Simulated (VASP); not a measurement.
# SnTe (a cell with a defect) in VASP: single point with PBEsol

Aim: the single point of SnTe (a cell with a defect) with PBEsol.

Everything below comes from runs of VASP 6.6.1. Logs are shortened: lines on timing, memory, paths and dates and some standing lists are left out, and cuts for length are marked.

## (1) The cell of the first run

The cell holds a defect, 62 atoms: a = 12.569 Å, b = 12.569 Å, c = 12.569 Å, α = 90.00°, β = 90.00°, γ = 90.00°.

## (2) Single point, PBEsol

Contents of INCAR:

```
ALGO     = Normal         # electronic algorithm
EDIFF    = 1E-6           # SCF threshold, eV
ENCUT    = 400            # plane-wave cutoff, eV
GGA      = PS             # functional
GGA_COMPAT= False        
ISIF     = 2              # what is computed and relaxed
ISMEAR   = -1             # smearing method
ISYM     = -1           
LASPH    = True           # aspherical terms in the spheres
LCHARG   = False          # write CHGCAR
LREAL    = Auto         
LWAVE    = False          # write WAVECAR
NBANDS   = 347            # bands
NELM     = 120            # most SCF steps
PREC     = Accurate       # precision mode
SIGMA    = 0.05           # smearing width, eV
```

Contents of KPOINTS:

```
explicit points
1
Reciprocal
  0.25000000   0.25000000   0.25000000 1
```

Contents of POSCAR:

```
SnTe
1.0
   12.5689980000      0.0000000000      0.0000000000
    0.0000000000     12.5689980000      0.0000000000
    0.0000000000      0.0000000000     12.5689980000
Te Sn
31 31
Direct
    0.2512570000      0.9993500000      0.9993610000
    0.2527730000      0.0085450000      0.5000260000
    0.2534640000      0.5000700000      0.0091390000
    0.2551260000      0.5069620000      0.5080000000
    0.7504290000      0.0022830000      0.0023900000
    0.7530180000      0.0021560000      0.5017450000
    0.7533860000      0.5016430000      0.0019340000
    0.7531430000      0.5013180000      0.5011450000
    0.9992540000      0.2511740000      0.9995030000
    0.0087860000      0.2526680000      0.5001060000
    0.0023180000      0.7503520000      0.0024410000
    0.0022330000      0.7528850000      0.5017920000
    0.4999270000      0.2535290000      0.0086880000
    0.5071820000      0.2551240000      0.5077090000
    0.5016780000      0.7534680000      0.0019680000
    0.5014840000      0.7532200000      0.5011680000
    0.9986510000      0.9985670000      0.2518150000
    0.0023060000      0.0021920000      0.7508140000
    0.0097470000      0.4992850000      0.2531490000
    0.0017690000      0.5015950000      0.7532470000
    0.4994020000      0.0096580000      0.2530580000
    0.5017200000      0.0018180000      0.7532390000
    0.5085520000      0.5086400000      0.2539300000
    0.5009290000      0.5010720000      0.7522410000
    0.2509560000      0.2509460000      0.7582800000
    0.2512440000      0.7599700000      0.2510400000
    0.2511040000      0.7524460000      0.7525340000
    0.7595180000      0.2511940000      0.2510530000
    0.7524300000      0.2510150000      0.7525090000
    0.7528040000      0.7527380000      0.2511590000
    0.7517850000      0.7517450000      0.7517980000
    0.9930460000      0.9929540000      0.9935960000
    0.9973920000      0.9968440000      0.4944770000
    0.9972500000      0.4936760000      0.9981620000
    0.0021970000      0.4966750000      0.4979790000
    0.4937550000      0.9975270000      0.9977090000
    0.4971520000      0.0022460000      0.4975500000
    0.4972230000      0.4975060000      0.0009050000
    0.2429160000      0.2430990000      0.9994690000
    0.2714560000      0.2711350000      0.4650960000
    0.2455660000      0.7426290000      0.9966410000
    0.2518530000      0.7558230000      0.4957600000
    0.7424430000      0.2456640000      0.9965010000
    0.7563010000      0.2515380000      0.4957510000
    0.7436570000      0.7437140000      0.9951040000
    0.7440840000      0.7438310000      0.4956960000
    0.2420950000      0.0025840000      0.2431610000
    0.2458120000      0.9965380000      0.7426080000
    0.2709630000      0.4752350000      0.2701270000
    0.2512320000      0.4954470000      0.7559470000
    0.7418670000      0.9963360000      0.2461080000
    0.7439020000      0.9947730000      0.7441960000
    0.7560720000      0.4954480000      0.2521900000
    0.7435870000      0.4950680000      0.7440970000
    0.0020600000      0.2419450000      0.2433760000
    0.9966030000      0.2456420000      0.7428100000
    0.9964130000      0.7416890000      0.2462680000
    0.9948480000      0.7436850000      0.7443410000
    0.4747250000      0.2711480000      0.2697310000
    0.4954390000      0.2514910000      0.7551900000
    0.4955010000      0.7562420000      0.2521190000
    0.4951430000      0.7437510000      0.7440360000
```

Potentials or basis: VASP PAW PBE potentials, release 64 (Te, Sn_d).

Launch:

```sh
$ cat potpaw_PBE.64/Te/POTCAR potpaw_PBE.64/Sn_d/POTCAR > POTCAR
$ mpirun -np 1 vasp_std > vasp.out
```

OUTCAR:

```text
EDIFF = 1E-6
   ENCUT = 400
   GGA = PS
   ISIF = 2
   ISMEAR = -1
   ISYM = -1
   LASPH = True
   LREAL = Auto
   NELM = 120
   PREC = Accurate

 ion  position               nearest neighbor table
   1  0.251  0.999  0.999-  36 3.05  39 3.07  47 3.07  41 3.23  48 3.23  32 3.25
   2  0.253  0.009  0.500-  48 3.05  37 3.07  42 3.18  33 3.21  47 3.23  40 3.34
   3  0.253  0.500  0.009-  41 3.05  38 3.07  50 3.18  34 3.22  39 3.23  49 3.30
   4  0.255  0.507  0.508-  40 3.02  49 3.02  50 3.12  42 3.13  35 3.18
   5  0.750  0.002  0.002-  32 3.05  43 3.06  51 3.07  36 3.23  52 3.25  45 3.25
   6  0.753  0.002  0.502-  52 3.05  33 3.07  44 3.14  37 3.22  51 3.22  46 3.25
   7  0.753  0.502  0.002-  45 3.05  34 3.07  53 3.15  38 3.22  43 3.22  54 3.24
   8  0.753  0.501  0.501-  46 3.05  54 3.06  53 3.13  35 3.13  44 3.14
   9  0.999  0.251  1.000-  34 3.05  39 3.06  55 3.07  56 3.23  43 3.23  32 3.25
  10  0.009  0.253  0.500-  56 3.06  35 3.07  44 3.17  33 3.22  55 3.23  40 3.34
  11  0.002  0.750  0.002-  32 3.05  41 3.06  57 3.07  34 3.23  58 3.25  45 3.25
  12  0.002  0.753  0.502-  58 3.05  33 3.07  42 3.14  57 3.22  35 3.22  46 3.25
  13  0.500  0.254  0.009-  43 3.05  38 3.07  60 3.19  36 3.22  39 3.24  59 3.30
  14  0.507  0.255  0.508-  40 3.02  59 3.03  60 3.11  44 3.14  37 3.18
  15  0.502  0.753  0.002-  45 3.05  36 3.07  61 3.15  38 3.22  41 3.22  62 3.25
  16  0.501  0.753  0.501-  46 3.05  62 3.06  37 3.13  61 3.13  42 3.14
  17  0.999  0.999  0.252-  33 3.05  55 3.06  47 3.06  51 3.23  57 3.23  32 3.25
[... 31 lines left out ...]
  49  0.271  0.475  0.270-  23 3.02   4 3.02   3 3.30  19 3.30  40 3.55  26 3.60  59 3.62
  50  0.251  0.495  0.756-  25 3.07   4 3.12  20 3.14  24 3.14   3 3.18  27 3.23
  51  0.742  0.996  0.246-  21 3.05  30 3.07   5 3.07  28 3.21   6 3.22  17 3.23
  52  0.744  0.995  0.744-  22 3.05   6 3.05  31 3.06  29 3.22   5 3.25  18 3.25
  53  0.756  0.495  0.252-  28 3.07  23 3.12   8 3.13   7 3.15  19 3.19  30 3.23
  54  0.744  0.495  0.744-  24 3.05   8 3.06  29 3.07  31 3.23   7 3.24  20 3.25
  55  0.002  0.242  0.243-  28 3.05  17 3.06   9 3.07  10 3.23  19 3.24
  56  0.997  0.246  0.743-  10 3.06  18 3.06  29 3.07  25 3.20  20 3.22   9 3.23
  57  0.996  0.742  0.246-  19 3.05  30 3.07  11 3.07  26 3.21  12 3.22  17 3.23
  58  0.995  0.744  0.744-  20 3.05  12 3.05  31 3.06  27 3.22  11 3.25  18 3.25
  59  0.475  0.271  0.270-  23 3.02  14 3.03  13 3.30  21 3.31  40 3.54  28 3.60  49 3.62
  60  0.495  0.251  0.755-  25 3.07  14 3.11  24 3.14  22 3.14  13 3.19  29 3.23
  61  0.496  0.756  0.252-  26 3.07  23 3.12  16 3.13  15 3.15  21 3.19  30 3.23
  62  0.495  0.744  0.744-  24 3.05  16 3.06  27 3.07  31 3.23  15 3.25  22 3.25

IMPORTANT INFORMATION: All symmetrisations will be switched off!
NOSYMM: (Re-)initialisation of all symmetry stuff for point group C_1.

----------------------------------------------------------------------------------------

                                     Primitive cell

  volume of cell :    1985.6467

  direct lattice vectors                    reciprocal lattice vectors
    12.568998000  0.000000000  0.000000000     0.079560837  0.000000000  0.000000000
     0.000000000 12.568998000  0.000000000     0.000000000  0.079560837  0.000000000
     0.000000000  0.000000000 12.568998000     0.000000000  0.000000000  0.079560837

  length of vectors
    12.568998000 12.568998000 12.568998000     0.079560837  0.079560837  0.079560837
[... 180 lines left out ...]
  volume/ion in A,a.u.               =      32.03       216.13
  Fermi-wavevector in a.u.,A,eV,Ry     =   1.110635  2.098796 16.782928  1.233510
  Thomas-Fermi vector in A             =   2.247189
   LORBIT       =      0    0 simple, 1 ext, 2 COOP (PROOUT), +10 PAW based schemes
   GGA     = PS    functional components
   LHFCALC =     F    Hartree Fock is set to
   AEXX    =    0.0000 exact exchange contribution
   IVDW    =     0    specifies the selected vdW correction
   LEPSILON=     F    determine dielectric tensor
   LRPA    =     F    only Hartree local field effects (RPA)
 non-spin polarized calculation
  energy-cutoff  :      400.00
  volume of cell :     1985.65
 maximum number of plane-waves:     36036
 NGX is ok and might be reduce to    84
   NGX = 41   NGY = 41   NGZ = 41

 number of electron     619.9999984 magnetization

 Free energy of the ion-electron system (eV)
  ---------------------------------------------------
  ext. energy  EPLUGINS =         0.00000000
  ---------------------------------------------------
  free energy    TOTEN  =      -256.89491905 eV

  energy without entropy =     -256.72248260  energy(sigma->0) =     -256.80870083

 E-fermi :   6.2368     XC(G=0):  -9.5263

 val. band max:        6.2270386060   @ k =   0.2500   0.2500   0.2500
 cond. band min:       7.0698611072   @ k =   0.2500   0.2500   0.2500
 fundamental gap:      0.8428225011
 Fermi energy:         6.2367708489

 k-point     1 :       0.2500    0.2500    0.2500
  band No.  band energies     occupation
      1     -15.3132      2.00000
      2     -15.3125      2.00000
      3     -15.3117      2.00000
      4     -15.3110      2.00000
      5     -15.3103      2.00000
      6     -15.3093      2.00000
[... 314 lines left out ...]
    321       7.3790      0.00000
    322       7.4566      0.00000
 [bands above 322 left out]

------------------------ aborting loop because EDIFF is reached ----------------------------------------

  FORCE on cell =-STRESS in cart. coord.  units (eV):
  Direction    XX          YY          ZZ          XY          YZ          ZX
  --------------------------------------------------------------------------------------
  -------------------------------------------------------------------------------------
  Total       -7.2685312     -7.2609309     -7.1882321      2.1519570      1.9491923      1.9516714
  in kB       -5.8648279     -5.8586953     -5.8000362      1.7363697      1.5727630      1.5747634
  external PRESSURE =      -5.8411864 kB  Pullay stress =       0.0000000 kB

 VOLUME and BASIS-vectors are now :
 -----------------------------------------------------------------------------
  energy-cutoff  :      400.00
  volume of cell :     1985.65
      direct lattice vectors                 reciprocal lattice vectors
    12.568998000  0.000000000  0.000000000     0.079560837  0.000000000  0.000000000
     0.000000000 12.568998000  0.000000000     0.000000000  0.079560837  0.000000000
     0.000000000  0.000000000 12.568998000     0.000000000  0.000000000  0.079560837

 POSITION                                       TOTAL-FORCE (eV/Angst)
 -----------------------------------------------------------------------------------
      3.15805     12.56083     12.56097        -0.014516      0.000798      0.000097
      3.17710      0.10740      6.28483        -0.008773     -0.000912      0.001162
      3.18579      6.28538      0.11487        -0.025092     -0.004157     -0.003996
      3.20668      6.37200      6.38505         0.009640     -0.003456      0.004841
      9.43214      0.02870      0.03004         0.007931     -0.008615     -0.002043
      9.46468      0.02710      6.30643         0.016894     -0.009332      0.006383
[... 54 lines left out ...]
      6.22795      9.50520      3.16888         0.007476     -0.007589     -0.006716
      6.22345      9.34820      9.35179        -0.001000      0.003359     -0.002967
 -----------------------------------------------------------------------------------
    total drift:                                0.040681      0.049095      0.059442

  FREE ENERGIE OF THE ION-ELECTRON SYSTEM (eV)
  ---------------------------------------------------
  free  energy   TOTEN  =      -256.8949190517 eV

  energy  without entropy=     -256.7224826006  energy(sigma->0) =     -256.80870083
```

Wall time 21 min (1 thread of AMD EPYC 7R43 (Zen 3), shared host); peak memory 1.3 GiB.

What came out:

| Quantity | Value |
| --- | --- |
| Free energy | -256.8949 eV |
| Pressure | -0.6 GPa |
| Largest force | 0.030 eV/Å |
| Band gap on the k mesh | zero (filled and empty bands touch) |

Forces in eV/Å, atoms in the order of the input:
```
Te  -0.015  0.001  0.000
Te  -0.009 -0.001  0.001
Te  -0.025 -0.004 -0.004
Te   0.010 -0.003  0.005
Te   0.008 -0.009 -0.002
Te   0.017 -0.009  0.006
Te   0.003  0.000  0.001
Te   0.014 -0.003  0.009
Te  -0.003 -0.014 -0.001
Te  -0.004 -0.017  0.002
Te  -0.012  0.009 -0.001
Te  -0.006  0.009  0.009
Te   0.000 -0.020  0.002
Te   0.001  0.008 -0.003
Te  -0.002  0.007  0.000
Te  -0.002  0.011  0.006
Te  -0.002 -0.004 -0.013
Te  -0.007 -0.010  0.012
Te  -0.013  0.001  0.002
Te  -0.006  0.002  0.027
Te   0.002 -0.009 -0.004
Te   0.003 -0.004  0.013
Te   0.011  0.009  0.016
Te   0.004  0.008  0.025
Te  -0.009 -0.007 -0.017
Te  -0.013 -0.021 -0.003
Te  -0.011  0.011  0.016
Te  -0.019 -0.013 -0.006
Te   0.012 -0.009  0.017
Te   0.003  0.001 -0.005
Te   0.006  0.006  0.011
Sn   0.000  0.000  0.001
Sn  -0.006  0.004  0.000
Sn   0.003  0.005 -0.018
Sn   0.004  0.016 -0.005
Sn   0.005 -0.001 -0.009
Sn   0.007  0.002  0.005
Sn   0.019  0.012  0.010
Sn   0.008  0.002 -0.020
Sn  -0.011 -0.007  0.017
Sn   0.021 -0.005  0.002
Sn   0.004 -0.008 -0.002
Sn  -0.006  0.017  0.005
Sn  -0.014  0.008 -0.003
Sn  -0.005 -0.006  0.002
Sn   0.002  0.004 -0.012
Sn   0.008 -0.028  0.006
Sn   0.013  0.006 -0.011
Sn   0.000  0.012 -0.008
Sn   0.009  0.001 -0.023
Sn  -0.003  0.016  0.010
Sn  -0.011  0.006 -0.014
Sn  -0.007  0.008 -0.008
Sn   0.003 -0.001 -0.004
Sn  -0.027  0.010  0.003
Sn   0.004  0.014 -0.013
Sn   0.016 -0.001  0.008
Sn   0.005 -0.007 -0.016
Sn   0.013 -0.002 -0.008
Sn   0.001  0.004 -0.010
Sn   0.007 -0.008 -0.007
Sn  -0.001  0.003 -0.003
```

Stress tensor (GPa, compression positive):
```
-0.59  0.17  0.16
 0.17 -0.59  0.16
 0.16  0.16 -0.58
```

Caveat: the PAW data sets were made with another functional, which shifts forces and pressure a little; spin-orbit coupling is left out, which moves the levels of the heavy elements.

The gap in the log of VASP goes by the Fermi energy; the results here count the filled bands.